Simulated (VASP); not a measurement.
These are r2SCAN meta-GGA, VASP's PBE PAW potentials (set 64) (plane waves; VASP) values and carry that method's errors.

VASP ran on this input.

**POSCAR**
```
TiSe2 monolayer
1.0
  3.5561054607   0.0000000000   0.0000000000
 -1.7780527303   3.0796777388   0.0000000000
  0.0000000000   0.0000000000  19.9751220436
Se Ti
2 1
Cartesian
  1.7780545084   1.0265582197   8.3818608363
 -0.0000017780   2.0531195191  11.5932612073
  0.0000000000   0.0000000000   9.9875610218
```

**INCAR**
```
! general
SYSTEM   =  TiSe2 monolayer
PREC     =  Normal
ENCUT    =  400
LREAL    =  F   ! projection in real space or not
LASPH    =  T   ! aspherical one-centre terms

! electronic loop
EDIFF    =  1E-5   ! SCF stop (eV)
NELM     =  100   ! most electronic steps
NELMIN   =  4
ALGO     =  Normal
LMAXMIX  =  4
LMIXTAU  =  T

! smearing
ISMEAR   =  1   ! Methfessel-Paxton
SIGMA    =  0.1

! functional
METAGGA  =  R2SCAN

! ions
IBRION   =  2   ! conjugate gradients
NSW      =  50   ! most ionic steps
ISIF     =  4
EDIFFG   =  -0.03   ! ionic stop

! output
LWAVE    =  T
LCHARG   =  F
```

KPOINTS:
```
K-points
0
gamma
  18 18 1
```

POTCAR, in this order: Se Ti_sv (PBE.64 set). Program: vasp_std.

Output of the run:

### OSZICAR
```
...
DAV:  29    -0.453329674320E+02    0.33249E-04   -0.13887E-03  1280   0.219E-01    0.508E-01
DAV:  30    -0.453409652606E+02   -0.79978E-02   -0.15873E-03  1208   0.362E-01    0.522E-01
DAV:  31    -0.453408881175E+02    0.77143E-04   -0.37445E-05  1424   0.509E-02    0.524E-01
DAV:  32    -0.453375863379E+02    0.33018E-02   -0.17911E-04  1200   0.114E-01    0.517E-01
DAV:  33    -0.453375099727E+02    0.76365E-04   -0.15086E-06   792   0.107E-02    0.517E-01
DAV:  34    -0.453358101257E+02    0.16998E-02   -0.56141E-05  1224   0.700E-02    0.501E-01
DAV:  35    -0.453343726575E+02    0.14375E-02   -0.29478E-05  1120   0.423E-02    0.493E-01
DAV:  36    -0.453354172435E+02   -0.10446E-02   -0.25601E-03  1720   0.282E-01    0.370E-01
DAV:  37    -0.453272107167E+02    0.82065E-02   -0.20135E-03  1496   0.324E-01    0.271E-01
DAV:  38    -0.453266806010E+02    0.53012E-03   -0.55664E-05  1264   0.638E-02    0.262E-01
DAV:  39    -0.453287173332E+02   -0.20367E-02   -0.32280E-05  1200   0.539E-02    0.269E-01
DAV:  40    -0.453295495445E+02   -0.83221E-03   -0.17086E-04  1200   0.810E-02    0.242E-01
DAV:  41    -0.453345598288E+02   -0.50103E-02   -0.52301E-04  1184   0.165E-01    0.201E-01
DAV:  42    -0.453335989993E+02    0.96083E-03   -0.11622E-03  1696   0.192E-01    0.132E-01
DAV:  43    -0.453344509632E+02   -0.85196E-03   -0.19018E-04  1424   0.831E-02    0.921E-02
DAV:  44    -0.453342820447E+02    0.16892E-03   -0.87138E-05  1456   0.585E-02    0.631E-02
DAV:  45    -0.453338552122E+02    0.42683E-03   -0.12467E-05   720   0.286E-02    0.423E-02
DAV:  46    -0.453336759570E+02    0.17926E-03   -0.13625E-05   888   0.273E-02    0.195E-02
DAV:  47    -0.453377106957E+02   -0.40347E-02   -0.31656E-04  1184   0.141E-01    0.221E-02
DAV:  48    -0.453402876861E+02   -0.25770E-02   -0.19247E-04  1336   0.114E-01    0.191E-02
DAV:  49    -0.453410968914E+02   -0.80921E-03   -0.26544E-05  1432   0.424E-02    0.137E-02
DAV:  50    -0.453428893737E+02   -0.17925E-02   -0.23513E-04  1200   0.119E-01    0.551E-03
DAV:  51    -0.453427306087E+02    0.15876E-03   -0.58915E-06   928   0.215E-02    0.735E-03
DAV:  52    -0.453434075158E+02   -0.67691E-03   -0.54900E-05  1200   0.568E-02    0.702E-03
DAV:  53    -0.453435219576E+02   -0.11444E-03   -0.47522E-06   936   0.192E-02    0.633E-03
DAV:  54    -0.453436136584E+02   -0.91701E-04   -0.23952E-06   688   0.157E-02    0.644E-03
DAV:  55    -0.453437630651E+02   -0.14941E-03   -0.78736E-06   864   0.231E-02    0.666E-03
DAV:  56    -0.453441422726E+02   -0.37921E-03   -0.59087E-05  1248   0.566E-02    0.796E-03
DAV:  57    -0.453441504567E+02   -0.81841E-05   -0.17747E-06   864   0.147E-02
   1 F= -.45344150E+02 E0= -.45344114E+02  d E =-.453442E+02
       N       E                     dE             d eps       ncg     rms          rms(c)
DAV:   1    -0.454284574568E+02   -0.84315E-01   -0.49835E+00  1184   0.238E+01    0.152E+00
DAV:   2    -0.454172828706E+02    0.11175E-01   -0.50291E-01  1184   0.479E+00    0.110E+00
DAV:   3    -0.454116955573E+02    0.55873E-02   -0.23937E-01  1608   0.350E+00    0.755E-01
DAV:   4    -0.454050539040E+02    0.66417E-02   -0.40578E-02  1480   0.165E+00    0.230E-01
DAV:   5    -0.454138228106E+02   -0.87689E-02   -0.98808E-03  1432   0.725E-01    0.795E-02
DAV:   6    -0.454110187802E+02    0.28040E-02   -0.17143E-03  1208   0.449E-01    0.539E-02
DAV:   7    -0.454127750269E+02   -0.17562E-02   -0.12294E-03  1184   0.340E-01    0.301E-02
DAV:   8    -0.454105128681E+02    0.22622E-02   -0.12736E-03  1200   0.410E-01    0.201E-02
DAV:   9    -0.454096781818E+02    0.83469E-03   -0.73799E-04  1184   0.297E-01    0.142E-02
DAV:  10    -0.454105538659E+02   -0.87568E-03   -0.10451E-03  1184   0.324E-01    0.779E-03
DAV:  11    -0.454110287779E+02   -0.47491E-03   -0.43502E-04  1304   0.172E-01    0.686E-03
DAV:  12    -0.454110245499E+02    0.42281E-05   -0.81058E-05  1240   0.937E-02
   2 F= -.45411025E+02 E0= -.45411215E+02  d E =-.668741E-01
       N       E                     dE             d eps       ncg     rms          rms(c)
DAV:   1    -0.454171924799E+02   -0.61637E-02   -0.45913E-01  1184   0.726E+00    0.463E-01
DAV:   2    -0.454147714349E+02    0.24210E-02   -0.46826E-02  1200   0.147E+00    0.331E-01
DAV:   3    -0.454142625075E+02    0.50893E-03   -0.21120E-02  1584   0.106E+00    0.228E-01
DAV:   4    -0.454139145007E+02    0.34801E-03   -0.48978E-03  1464   0.554E-01    0.634E-02
DAV:   5    -0.454145911059E+02   -0.67661E-03   -0.11168E-03  1264   0.285E-01    0.246E-02
DAV:   6    -0.454144158103E+02    0.17530E-03   -0.36232E-04  1184   0.220E-01    0.165E-02
DAV:   7    -0.454143634348E+02    0.52376E-04   -0.16024E-04  1200   0.143E-01    0.916E-03
DAV:   8    -0.454143748244E+02   -0.11390E-04   -0.17286E-04  1184   0.152E-01    0.612E-03
DAV:   9    -0.454147184829E+02   -0.34366E-03   -0.19989E-04  1184   0.144E-01    0.443E-03
DAV:  10    -0.454149062145E+02   -0.18773E-03   -0.11816E-04  1360   0.970E-02    0.227E-03
DAV:  11    -0.454149513345E+02   -0.45120E-04   -0.37217E-05  1472   0.532E-02    0.192E-03
DAV:  12    -0.454149496863E+02    0.16481E-05   -0.12061E-05   888   0.433E-02
   3 F= -.45414950E+02 E0= -.45415087E+02  d E =-.707992E-01
       N       E                     dE             d eps       ncg     rms          rms(c)
DAV:   1    -0.454211544075E+02   -0.62031E-02   -0.33685E-01  1184   0.581E+00    0.450E-01
DAV:   2    -0.454186576772E+02    0.24967E-02   -0.45087E-02  1272   0.159E+00    0.356E-01
DAV:   3    -0.454183379923E+02    0.31968E-03   -0.16016E-02  1592   0.976E-01    0.156E-01
DAV:   4    -0.454163327349E+02    0.20053E-02   -0.39643E-03  1192   0.454E-01    0.649E-02
DAV:   5    -0.454176932472E+02   -0.13605E-02   -0.13754E-03  1192   0.308E-01    0.156E-02
DAV:   6    -0.454175378590E+02    0.15539E-03   -0.35709E-04  1216   0.160E-01    0.107E-02
DAV:   7    -0.454177551798E+02   -0.21732E-03   -0.31437E-04  1184   0.147E-01    0.667E-03
DAV:   8    -0.454179354652E+02   -0.18029E-03   -0.16425E-04  1184   0.121E-01    0.442E-03
DAV:   9    -0.454179184821E+02    0.16983E-04   -0.91491E-05  1184   0.927E-02    0.323E-03
DAV:  10    -0.454180040259E+02   -0.85544E-04   -0.67514E-05  1184   0.713E-02    0.175E-03
DAV:  11    -0.454180186379E+02   -0.14612E-04   -0.22761E-05  1112   0.407E-02    0.142E-03
DAV:  12    -0.454180499236E+02   -0.31286E-04   -0.80662E-06   872   0.314E-02    0.664E-04
DAV:  13    -0.454180592342E+02   -0.93106E-05   -0.31383E-06   808   0.210E-02
   4 F= -.45418059E+02 E0= -.45418213E+02  d E =-.310955E-02
       N       E                     dE             d eps       ncg     rms          rms(c)
DAV:   1    -0.454507525958E+02   -0.32703E-01   -0.30309E+00  1184   0.174E+01    0.137E+00
DAV:   2    -0.454372751351E+02    0.13477E-01   -0.41744E-01  1272   0.487E+00    0.106E+00
DAV:   3    -0.454268219281E+02    0.10453E-01   -0.13526E-01  1624   0.287E+00    0.459E-01
DAV:   4    -0.454224685461E+02    0.43534E-02   -0.26165E-02  1368   0.108E+00    0.195E-01
DAV:   5    -0.454207939900E+02    0.16746E-02   -0.50229E-03  1328   0.616E-01    0.441E-02
DAV:   6    -0.454207197501E+02    0.74240E-04   -0.29218E-03  1184   0.490E-01    0.309E-02
DAV:   7    -0.454208942531E+02   -0.17450E-03   -0.20135E-03  1184   0.391E-01    0.208E-02
DAV:   8    -0.454215530014E+02   -0.65875E-03   -0.88360E-04  1184   0.271E-01    0.111E-02
DAV:   9    -0.454215399622E+02    0.13039E-04   -0.68609E-04  1184   0.275E-01    0.926E-03
DAV:  10    -0.454218581945E+02   -0.31823E-03   -0.56189E-04  1184   0.202E-01    0.557E-03
DAV:  11    -0.454221509515E+02   -0.29276E-03   -0.20520E-04  1248   0.112E-01    0.310E-03
DAV:  12    -0.454222195451E+02   -0.68594E-04   -0.36255E-05  1136   0.714E-02    0.212E-03
DAV:  13    -0.454222544393E+02   -0.34894E-04   -0.24568E-05  1176   0.490E-02    0.121E-03
DAV:  14    -0.454222727441E+02   -0.18305E-04   -0.57711E-06   872   0.247E-02    0.117E-03
DAV:  15    -0.454222735147E+02   -0.77063E-06   -0.26800E-06   768   0.186E-02
   5 F= -.45422274E+02 E0= -.45422447E+02  d E =-.732383E-02
```

**OUTCAR**
```
------------------------ aborting loop because EDIFF is reached ----------------------------------------
  FORCE on cell =-STRESS in cart. coord.  units (eV):
  Direction    XX          YY          ZZ          XY          YZ          ZX
  --------------------------------------------------------------------------------------
  Total       -0.0766741     -0.0766741      0.0143174     -0.0000000      0.0000000      0.0000000
  in kB       -0.5615520     -0.5615521      0.1048591     -0.0000000      0.0000000      0.0000000
  external PRESSURE =      -0.3394150 kB  Pullay stress =       0.0000000 kB
  volume of cell :      218.76
      direct lattice vectors                 reciprocal lattice vectors
     3.566097791 -0.000000000  0.000000000     0.280418558  0.161899727 -0.000000000
    -1.783048895  3.088331339 -0.000000000     0.000000000  0.323799454  0.000000000
     0.000000000 -0.000000000 19.863336979    -0.000000000 -0.000000000  0.050344008
 POSITION                                       TOTAL-FORCE (eV/Angst)
 -----------------------------------------------------------------------------------
      1.78305      1.02944      8.41710         0.000000      0.000000     -0.025414
     -0.00000      2.05889     11.44623        -0.000000     -0.000000      0.025414
      0.00000     -0.00000      9.93167         0.000000      0.000000      0.000000
 -----------------------------------------------------------------------------------
    total drift:                                0.000000     -0.000000      0.000000
  FREE ENERGIE OF THE ION-ELECTRON SYSTEM (eV)
  ---------------------------------------------------
  free  energy   TOTEN  =       -45.4222735147 eV

  energy  without entropy=      -45.4227954165  energy(sigma->0) =      -45.42244748

 reached required accuracy - stopping structural energy minimisation
```
(Selected blocks of OUTCAR.)

### CONTCAR
```
TiSe2 monolayer
   1.00000000000000
     3.5660977905762210   -0.0000000000046893    0.0000000000000000
    -1.7830488952420316    3.0883313389366687   -0.0000000000000000
     0.0000000000000001   -0.0000000000000000   19.8633369791489294
  Se              Ti
     2     1
Direct
     0.6666669999999968    0.3333330000000032    0.4237507542047679
     0.3333330000000032    0.6666669999999968    0.5762492457952321
     0.0000000000000000    0.0000000000000000    0.5000000000000000
```

The cell is a sheet with vacuum, built from TiSe2 (1T layered).
